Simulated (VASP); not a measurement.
# CoP (relaxed from the CsCl type structure, space group Pm-3m): computed properties

Calculation: PBEsol GGA, VASP's PBE PAW potentials (set 64) (plane waves; VASP).

* **space group**: Pm-3m (221)
* **cell**: a = 2.7675 Å, b = 2.7675 Å, c = 2.7675 Å, α = 90.00°, β = 90.00°, γ = 90.00°
* **volume per atom**: 10.60 Å^3/atom
* **band gap (over mesh and band path)**: none (metal, semimetal or under 0.01 eV)
* **density**: 7.04 g/cm³

```cif
data_CoP
_chemical_formula_sum 'Co1 P1'
_space_group_name_H-M_alt 'Pm-3m'
_space_group_IT_number 221
_space_group_name_Hall '-P 4 2 3'
_cell_length_a 2.76754
_cell_length_b 2.76754
_cell_length_c 2.76754
_cell_angle_alpha 90.000
_cell_angle_beta 90.000
_cell_angle_gamma 90.000
loop_
_atom_site_label
_atom_site_type_symbol
_atom_site_symmetry_multiplicity
_atom_site_Wyckoff_symbol
_atom_site_fract_x
_atom_site_fract_y
_atom_site_fract_z
_atom_site_occupancy
Co1 Co 1 a 0.00000 0.00000 0.00000 1
P1 P 1 b 0.50000 0.50000 0.50000 1
```

The structure was generated: CoP was put into the CsCl type type (Pm-3m), which need not be its known phase. It was relaxed first, which changed the volume by -24 %. Symmetry was kept, so distortions that lower it aren't found.
